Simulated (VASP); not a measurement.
Calculation: PBEsol GGA, VASP's PBE PAW potentials (set 64) (plane waves; VASP).

A VASP calculation is set up with these files.

### POSCAR
```
ZnO
1
    1.6349926207    -2.8318907261     0.0000000000
    1.6349926207     2.8318907261     0.0000000000
    0.0000000000     0.0000000000     5.2754949625
Zn O
2 2
Direct
  0.6666670000   0.3333330000   0.5015316234
  0.3333330000   0.6666670000   0.0015316234
  0.6666670000   0.3333330000   0.8804683766
  0.3333330000   0.6666670000   0.3804683766
```

INCAR:
```
ISIF  =  4   # ions and shape, fixed volume
NSW  =  40   # most ionic steps
LREAL  =  .FALSE.   # projection in real space or not
EDIFF  =  1E-6   # SCF stop (eV)
GGA  =  PS   # PBEsol
NELM  =  100   # most electronic steps
LASPH  =  .TRUE.
SYSTEM  =  ZnO
ALGO  =  Normal   # blocked Davidson
IBRION  =  2   # conjugate gradients
LMAXMIX  =  4
SIGMA  =  0.05
PREC  =  Accurate
LWAVE  =  .FALSE.
EDIFFG  =  -0.005
ENCUT  =  620   # plane-wave cut-off (eV)
LCHARG  =  .FALSE.
ISMEAR  =  0   # Gaussian
```

KPOINTS:
```
Automatic mesh
0
Gamma
9 9 5
0 0 0
```

POTCAR, in this order: Zn O (PBE.64 set). Program: vasp_std.

What VASP printed:

### OUTCAR
```
 ion  position               nearest neighbor table
   1  0.667  0.333  0.502-   4 1.99   4 1.99   4 1.99   3 2.00
   2  0.333  0.667  0.002-   3 1.99   3 1.99   3 1.99   4 2.00
   3  0.667  0.333  0.880-   2 1.99   2 1.99   2 1.99   1 2.00
   4  0.333  0.667  0.380-   1 1.99   1 1.99   1 1.99   2 2.00
  LATTYP: Found a hexagonal cell.
 ALAT       =     3.2699856199
 C/A-ratio  =     1.6133083064
 Subroutine PRICEL returns:
 Original cell was already a primitive cell.
 Subroutine GETGRP returns: Found 12 space group operations
The static configuration has the point symmetry C_3v.
 The point group associated with its full space group is C_6v.
The dynamic configuration has the point symmetry C_3v.
 Subroutine INISYM returns: Found 12 space group operations
 Subroutine IBZKPT returns following result:
 Found     36 irreducible k-points:

 Following reciprocal coordinates:
            Coordinates               Weight
  0.000000  0.000000  0.000000      1.000000
  0.111111  0.000000  0.000000      6.000000
  0.222222  0.000000  0.000000      6.000000
  0.333333  0.000000  0.000000      6.000000
  0.444444  0.000000  0.000000      6.000000
  0.111111  0.111111  0.000000      6.000000
  0.222222  0.111111  0.000000     12.000000
  0.333333  0.111111  0.000000     12.000000
  0.444444  0.111111  0.000000      6.000000
  0.222222  0.222222  0.000000      6.000000
  0.333333  0.222222  0.000000     12.000000
  0.333333  0.333333  0.000000      2.000000
  0.000000  0.000000  0.200000      2.000000
  0.111111  0.000000  0.200000     12.000000
  0.222222  0.000000  0.200000     12.000000
  0.333333  0.000000  0.200000     12.000000
  0.444444  0.000000  0.200000     12.000000
  0.111111  0.111111  0.200000     12.000000
  0.222222  0.111111  0.200000     24.000000
  0.333333  0.111111  0.200000     24.000000
  0.444444  0.111111  0.200000     12.000000
  0.222222  0.222222  0.200000     12.000000
  0.333333  0.222222  0.200000     24.000000
  0.333333  0.333333  0.200000      4.000000
  0.000000  0.000000  0.400000      2.000000
  0.111111  0.000000  0.400000     12.000000
  0.222222  0.000000  0.400000     12.000000
  0.333333  0.000000  0.400000     12.000000
  0.444444  0.000000  0.400000     12.000000
  0.111111  0.111111  0.400000     12.000000
  0.222222  0.111111  0.400000     24.000000
  0.333333  0.111111  0.400000     24.000000
  0.444444  0.111111  0.400000     12.000000
  0.222222  0.222222  0.400000     12.000000
  0.333333  0.222222  0.400000     24.000000
  0.333333  0.333333  0.400000      4.000000
   k-points           NKPTS =     36   k-points in BZ     NKDIM =     36   number of bands    NBANDS=     22
   number of dos      NEDOS =    301   number of ions     NIONS =      4
   total plane-waves  NPLWV =  37632
   dimension x,y,z NGX =    28 NGY =   28 NGZ =   48
   dimension x,y,z NGXF=    56 NGYF=   56 NGZF=   96
   ions per type =               2   2
   PREC   = accura    normal or accurate (medium, high low for compatibility)
   ISTART =      0    job   : 0-new  1-cont  2-samecut
   ICHARG =      2    charge: 1-file 2-atom 10-const
   ISPIN  =      1    spin polarized calculation?
   LNONCOLLINEAR =      F non collinear calculations
   LSORBIT =      F    spin-orbit coupling
   INIWAV =      1    electr: 0-lowe 1-rand  2-diag
   ENCUT  =  620.0 eV  45.57 Ry    6.75 a.u.   6.64  6.64 10.71*2*pi/ulx,y,z
   NELM   =    100;   NELMIN=  2; NELMDL= -5     # of ELM steps
   EDIFF  = 0.1E-05   stopping-criterion for ELM
   LREAL  =      F    real-space projection
   NLSPLINE    = F    spline interpolate recip. space projectors
   LMAXMIX     =    4 max onsite mixed and CHGCAR
...
```

**OSZICAR**
```
       N       E                     dE             d eps       ncg     rms          rms(c)
DAV:   1     0.304434378677E+03    0.30443E+03   -0.20983E+04  1584   0.265E+03
DAV:   2     0.116283622428E+02   -0.29281E+03   -0.28180E+03  1710   0.474E+02
DAV:   3    -0.214870308178E+02   -0.33115E+02   -0.32752E+02  1872   0.164E+02
DAV:   4    -0.221908010392E+02   -0.70377E+00   -0.70288E+00  1704   0.255E+01
DAV:   5    -0.221962501177E+02   -0.54491E-02   -0.54489E-02  1872   0.216E+00    0.139E+01
DAV:   6    -0.193202829516E+02    0.28760E+01   -0.10447E+01  2866   0.725E+01    0.891E+00
DAV:   7    -0.194434660194E+02   -0.12318E+00   -0.22816E+00  1744   0.184E+01    0.530E+00
DAV:   8    -0.194568821278E+02   -0.13416E-01   -0.79721E-01  2332   0.876E+00    0.176E+00
DAV:   9    -0.193965023986E+02    0.60380E-01   -0.16435E-01  2518   0.744E+00    0.388E-01
DAV:  10    -0.193991207279E+02   -0.26183E-02   -0.54808E-02  1644   0.177E+00    0.132E-01
DAV:  11    -0.193990778128E+02    0.42915E-04   -0.18849E-03  2254   0.717E-01    0.412E-02
DAV:  12    -0.193990995266E+02   -0.21714E-04   -0.20670E-04  2244   0.354E-01    0.170E-02
DAV:  13    -0.193991014944E+02   -0.19677E-05   -0.23151E-05  1912   0.105E-01    0.930E-03
DAV:  14    -0.193991025911E+02   -0.10967E-05   -0.49901E-06  1672   0.336E-02    0.663E-03
DAV:  15    -0.193991018093E+02    0.78174E-06   -0.15549E-06   984   0.125E-02
   1 F= -.19399102E+02 E0= -.19399102E+02  d E =-.193991E+02
       N       E                     dE             d eps       ncg     rms          rms(c)
DAV:   1    -0.193991627994E+02   -0.60208E-04   -0.41549E-03  1584   0.544E-01    0.538E-02
DAV:   2    -0.193991368976E+02    0.25902E-04   -0.19321E-04  1908   0.192E-01    0.318E-02
DAV:   3    -0.193991134299E+02    0.23468E-04   -0.23602E-05  2220   0.883E-02    0.374E-03
DAV:   4    -0.193991139757E+02   -0.54580E-06   -0.75112E-06  1632   0.245E-02
   2 F= -.19399114E+02 E0= -.19399114E+02  d E =-.121664E-04
```

OUTCAR:
```
------------------------ aborting loop because EDIFF is reached ----------------------------------------
  FORCE on cell =-STRESS in cart. coord.  units (eV):
  Direction    XX          YY          ZZ          XY          YZ          ZX
  --------------------------------------------------------------------------------------
  Total       -1.2804504     -1.2804507     -1.2846839      0.0000000     -0.0000000      0.0000000
  in kB      -41.9940570    -41.9940696    -42.1329021      0.0000000     -0.0000000      0.0000000
  external PRESSURE =     -42.0403429 kB  Pullay stress =       0.0000000 kB
  volume of cell :       48.85
      direct lattice vectors                 reciprocal lattice vectors
     1.634666403 -2.831325688  0.000000000     0.305872806 -0.176595721  0.000000000
     1.634666403  2.831325688  0.000000000     0.305872806  0.176595721  0.000000000
     0.000000000  0.000000000  5.277600774     0.000000000  0.000000000  0.189480039
  FREE ENERGIE OF THE ION-ELECTRON SYSTEM (eV)
  ---------------------------------------------------
  free  energy   TOTEN  =       -19.3991139757 eV

  energy  without entropy=      -19.3991139757  energy(sigma->0) =      -19.39911398

 reached required accuracy - stopping structural energy minimisation
```
(Selected blocks of OUTCAR.)

File CONTCAR:
```
ZnO
   1.00000000000000
     1.6346664034404756   -2.8313256875125816    0.0000000000000000
     1.6346664034404756    2.8313256875125816    0.0000000000000000
     0.0000000000000000    0.0000000000000000    5.2776007744181612
  Zn              O
     2     2
Direct
     0.6666669999999968    0.3333330000000032    0.5014793416598899
     0.3333330000000032    0.6666669999999968    0.0014793416598900
     0.6666669999999968    0.3333330000000032    0.8805206583401080
     0.3333330000000032    0.6666669999999968    0.3805206583401079
```

The compound is ZnO in the wurtzite structure. This cell is one point of a volume scan, at 1.03 of the reference volume. Symmetry was kept, so distortions that lower it aren't found.
